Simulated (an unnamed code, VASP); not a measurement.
# Mg3PbO (antiperovskite type (invented)) in two plane-wave programs, part 2 of 2

Aim: how closely do two programs agree when they are given the same cell, functional and k mesh? The cell is generated by rule, not measured, and may not be a known phase. The cell is taken from a series of runs on this material, whose earlier steps may have relaxed, scaled, displaced or heated it; both programs get it as it stands.

VASP 6.6.1 and the unnamed code.

So far: The structure; VASP: relaxation of cell and atoms, PBE.

### 3. The unnamed code: relaxation of cell and atoms, PBE

Level of this step: the unnamed code beside VASP: Kohn-Sham DFT, plane waves, PBE (unnamed code).

The unnamed code runs on its default PAW (the set named soft_2) files.

The same cell, functional, mesh and smearing now go to the unnamed code, which takes its cutoff from its data sets.

Contents of input.yaml:

```yaml
crystal:
  lattice:
    - [4.1552, 0.0, 0.0]
    - [0.0, 4.1552, 0.0]
    - [0.0, 0.0, 4.1552]
  atoms:
    - { symbol: Pb, position: [0.0, 0.0, 0.0] }
    - { symbol: O, position: [0.5, 0.5, 0.5] }
    - { symbol: Mg, position: [0.5, 0.5, 0.0] }
    - { symbol: Mg, position: [0.5, 0.0, 0.5] }
    - { symbol: Mg, position: [0.0, 0.5, 0.5] }
kpoints:
  mp_grid: { grid: [6, 6, 6] }
hamiltonian:
  xc: pbe
scf:
  occupations: { method: gaussian, width: 0.1 }
output:
  forces: true
  stress: true
  eigenvalues: true
relax:
  adjacent_minimum: "off"
  f_tol: 0.05
  max_steps: 80
  cell: { stress_tol: 0.5 }
```

Command:

```console
> dft run input.yaml --threads 4 --pin off --max-ram 9216MiB --backend cpu --events-out ev --progress --plain --runs-dir out
```

Numbers of over 12 decimals in the logs are rounded to 6 here.

What it wrote:

```text
The last accepted step is kept in <dir> (removed where the run ends without a failure and the disk answers)
Engine: dft, x86_64-unknown-linux-gnu
Pseudopotentials: kind: paw
Pseudopotential: Pb, paw, valence charge 14, recommended cutoff 420 eV (normal), Pb.paw
Pseudopotential: O, paw, valence charge 6, recommended cutoff 420 eV (normal), O.paw
Pseudopotential: Mg, paw, valence charge 10, recommended cutoff 420 eV (normal), Mg.paw
Functional definition: PBE
  parameter kappa = 0.804
  parameter beta = 0.066725
  exchange = pbe_x(kappa = kappa, mu = beta*pi^2/3)
  correlation = pbe_c(beta = beta)
Crystal: 5 atoms, lattice volume = 71.742 Å³
Basis set: ecut = 420 eV, 1365 PW (Γ), exchange–correlation on 60×60×60 points (8 copies of the dense FFT grid, shifted against one another)
Bands: 30, of which v1, the nominal top of the filled ones, is band 25 counted from 1 (24 counted from 0)
Symmetry: 48 space group operations
Space group: Pm-3m (ITA 221), of the structure as read, at distance tolerance 4.2e-5 Å
k-points: 20 of 216
Non-local potential: Pb, projectors of the file, l = 0: 2, l = 1: 2, l = 2: 2, l = 3: 2
Non-local potential: O, projectors of the file, l = 0: 2, l = 1: 2, l = 2: 1
Non-local potential: Mg, projectors of the file, l = 0: 3, l = 1: 2, l = 2: 1
PAW form: soft (Blöchl's): semilocal exchange-correlation on the pseudo side does not see the compensation charge
PAW one-centre angular grid: Pb, 590 points (default); XC on 64 Gauss nodes
PAW one-centre angular grid: O, 110 points (default); XC on 64 Gauss nodes
PAW one-centre angular grid: Mg, 110 points (default); XC on 64 Gauss nodes
Initial density: superposition of atomic densities (neutral atoms: chi_scale 0, normalization atom), corrected by the library's trained network
Initial wavefunctions: pseudopotential atomic-orbital guess
Functional: x = pbe(κ = 0.804, μ = 0.219515), c = pbe(β = 0.066725)
SCF iter   1: F=—  HF=-18246.704204 eV  |F-HF|=—  |Δ(HF+E_count)|=         —  Δρ=4.66e-3  dr2=3.36e-2  ethr=1.77e-3  ⟨swp⟩=7.7  Hψ=2940  notcnv=0
preconditioner: auto → Resta (q_TF=auto, 2.569 Å⁻¹)  ε∞=3.3  [insulator: Δε(μ)=0.211 eV  Ē_g=14.649 eV  σ=0.100 eV  W_gap=0.86  n_scr=18 (ndim 8)  ℏωp=22.4 eV  f_vac=0.000  D(μ)=0.29/eV (n_scr^D=0)  ε∞_Penn≈3.3]
SCF iter   2: F=—  HF=-18246.696559 eV  |F-HF|=—  |Δ(HF+E_count)|=   7.65e-3  Δρ=2.72e-3  dr2=7.18e-3  ethr=6.71e-5  ⟨swp⟩=1.9  Hψ=826  notcnv=0  defer=2
SCF iter   3: F=—  HF=-18246.694841 eV  |F-HF|=—  |Δ(HF+E_count)|=   1.72e-3  Δρ=1.32e-3  dr2=1.93e-3  ethr=1.44e-5  ⟨swp⟩=2.0  Hψ=841  notcnv=0  defer=2
SCF iter   4: F=—  HF=-18246.694389 eV  |F-HF|=—  |Δ(HF+E_count)|=   4.53e-4  Δρ=2.52e-4  dr2=3.02e-5  ethr=3.86e-6  ⟨swp⟩=2.0  Hψ=704  notcnv=0  defer=2
SCF iter   5: F=—  HF=-18246.694061 eV  |F-HF|=—  |Δ(HF+E_count)|=   3.27e-4  Δρ=4.71e-5  dr2=1.18e-6  ethr=6.03e-8  ⟨swp⟩=2.0  Hψ=1083  notcnv=0  defer=2
SCF iter   6: F=-18246.694061 eV  HF=-18246.694061 eV  |F-HF|=2.43e-9  |Δ(HF+E_count)|=   4.65e-7  Δρ=1.03e-5  dr2=4.26e-8  ethr=2.00e-10  ⟨swp⟩=10.2  Hψ=3246  notcnv=0
SCF 1 converged in 6 iterations: F = -18246.694061 eV  dr2 = 4.26e-8
  greatest PAW one-centre occupation: 1.000 electrons in one spin orbital (limit 2), on the Mg atom at site 4 (counted from 0), in its partial waves of l = 0
relax step   1: F+E_penalty+E_count = -18246.69406094 eV  Δ(F+E_penalty+E_count) = +0.000e0 eV  max|allowed force component| = 3.453e-29 eV/Å  Δτ_max = 0.0000 Å  P = +18.791 GPa  Ω = 71.742 Å³  (6 SCF iters, dr2 threshold 1.00e-7 eV, accepted)
[...]
relax step   5: F+E_penalty+E_count = -18247.45446723 eV  Δ(F+E_penalty+E_count) = -3.805e-2 eV  max|allowed force component| = 2.987e-29 eV/Å  Δτ_max = 0.0000 Å  P = +0.579 GPa  Ω = 86.247 Å³  stress off target by 5.79e-1 GPa  SCF on the basis re-selected at this cell (its energy is not comparable with the rows above)  (6 SCF iters)
[...]
relax step   6: F+E_penalty+E_count = -18247.45518307 eV  Δ(F+E_penalty+E_count) = -7.158e-4 eV  max|allowed force component| = 2.368e-29 eV/Å  Δτ_max = 0.0000 Å  P = +0.061 GPa  Ω = 86.927 Å³  energy of the carried Pulay correction = -6.341e-4 eV  (5 SCF iters, dr2 threshold 5.00e-7 eV, accepted)
[...]
relax step   7: F+E_penalty+E_count = -18247.45578267 eV  Δ(F+E_penalty+E_count) = -5.996e-4 eV  max|allowed force component| = 1.098e-29 eV/Å  Δτ_max = 0.0000 Å  P = +0.063 GPa  Ω = 86.927 Å³  stress off target by 6.32e-2 GPa  SCF on the basis re-selected at this cell (its energy is not comparable with the rows above)  (4 SCF iters)
basis re-selected at this cell: Δ(F+E_penalty+E_count) = -5.996e-4 eV, ΔP = +0.002 GPa vs the last step (what re-selecting the basis moved, of the pressure what is left beyond the Pulay correction that the steps carried, after the strain that the cell walked since its last selection, with what the two solves' SCF thresholds leave and, on support functions, any second-order correction that the steps lacked; it is no m [...]
SCF converged after 4 iterations
Free energy (F): -18247.455783 eV
Harris-Foulkes:  -18247.455783 eV  (|F-HF|=5.53e-10)
Internal energy: -18247.451247 eV  (E = F + TS)
E sigma→0 (E₀):  -18247.453515 eV
Entropy (-TS):   -0.004535 eV (-0.907 meV/atom)
Fermi energy:    9.997186 eV
--- Per-component energies (eV) ---
  E_band       = -1022.664947
  E_kinetic    = 698.321328
  E_local      = -5816.972564  (includes V_loc(G=0)·N_el)
  E_nonlocal   = 682.476205
  E_hartree    = 2109.131472
  E_xc         = -382.956107
  E_vxc        = -341.299405  (∫ρ·V_xc dr)
  E_paw        = -11445.670220  (= ΣΔE_a)
  E_vpaw       = -463.456210  (= ΣTr[D̂ρ^β])
  E_aug_tail   = 0.002413  (compensation charges beyond the density's cutoff)
  E_ewald      = -4091.783774
  E_smearing   = -0.004535  (= −TS)
  E_closure    = 0.000000  (closes the sum)
  Σ components = -18247.455783   (vs F -18247.455783, Δ=0.00e0)
--- Forces (eV/Å), atoms counted from 1 ---
  atom   1  Pb    -0.00000000     0.00000000    -0.00000000
  atom   2  O      0.00000000     0.00000000     0.00000000
  atom   3  Mg    -0.00000000    -0.00000000     0.00000000
  atom   4  Mg    -0.00000000     0.00000000     0.00000000
  atom   5  Mg    -0.00000000    -0.00000000     0.00000000
  max |Σ_I F_I| component: 1.49e-29 eV/Å
--- Stress (GPa, compression-positive) ---
        0.063225       0.000000      -0.000000
        0.000000       0.063225      -0.000000
       -0.000000      -0.000000       0.063225
  P = ⅓ Tr σ = 0.0632 GPa (0.632 kbar)
--- Band table (eV; the first three rows and the last of 20) ---
  k-point 0: bands = [... 21 lower, 4.1627, 9.4361, 9.4361, 9.4361, 10.2171, 10.5080, 10.5080, 15.9144, ... 1 higher]
  k-point 1: bands = [... 21 lower, 4.2081, 7.6046, 9.4083, 9.4083, 10.6876, 10.6971, 12.5841, 14.6937, ... 1 higher]
  k-point 2: bands = [... 21 lower, 4.3029, 5.8831, 9.3336, 9.3336, 11.2457, 11.4851, 13.6651, 13.9458, ... 1 higher]
  k-point 19: bands = [... 21 lower, 3.7587, 6.4046, 6.4046, 6.4046, 11.3420, 11.3420, 11.3420, 13.0633, ... 1 higher]
--- Relaxed structure (5 steps of the walk, 5 accepted, 2 SCFs on fresh bases) ---
  F+E_penalty+E_count = -18247.45578267 eV   max|allowed force component| = 1.098e-29 eV/Å   (the final SCF, on the basis selected at the relaxed cell)
  cell:  # Å, volume = 86.9268 Å³
    - [4.429804, 0, 0]
    - [0, 4.429804, 0]
    - [0, 0, 4.429804]
  atoms:
    - { symbol: Pb, position: [0, 0, 0] }
    - { symbol: O, position: [0.5, 0.5, 0.5] }
    - { symbol: Mg, position: [0.5, 0.5, 0] }
    - { symbol: Mg, position: [0.5, 0, 0.5] }
    - { symbol: Mg, position: [0, 0.5, 0.5] }
```

The job ended after 3.9 s (4 threads of Intel Xeon 6975P-C (Granite Rapids), shared host; peak memory 0.44 GiB).

Reading the cycles: dr2 is the Hartree energy of the density residual (eV), the measure of convergence; HF is the Harris–Foulkes estimate of the energy, which meets the free energy F at convergence.

### 4. Differences

Known differences besides the potentials themselves: the data sets hold 50 valence electrons in the unnamed code (on its default PAW (the set named soft_2) files) and 26 in VASP; the cutoff is 420 eV in the unnamed code and 600 eV in VASP; the unnamed code adds a Pulay correction to the stress that steers its cell, VASP none. Total energies have different zeros and are not compared.

Compared:

```csv
quantity,unnamed code,VASP,difference
volume (Å³),86.93,86.51,+0.48 %
"edge a after relaxation, in the typed setting (Å)",4.430,4.423,+0.16 %
```

### 5. What came out

```json
{
  "difference in volume (relaxation of cell and atoms, PBE)": "0.48 %"
}
```

In words: The difference in volume is 0.48 % (relaxation of cell and atoms, PBE), within the 1.2 % picked in this series as the mark of a large difference, as far as the stopping tolerances let one tell. The data sets hold unlike numbers of valence electrons (50 in the unnamed code and 26 in VASP), so part of the differences may come from the potentials. Such differences can come from data sets, numerical settings and the points named under the comparisons, not from the functional's error against experiment.

[Lines on the potential files, build, host, timing and source positions are cut from VASP's logs without a mark.]

[Logs are printed without paths, hosts, clocks, repeated set-up lines and the standing remarks that a program may print on its own settings, such as how far it seeks lower states.]

[Hosts, paths, dates, database ids (printed as entryN), source tags and the programs' standing remarks are cut or masked in the printed files.]

[VASP runs that did not converge can be left out without a line of their own.]
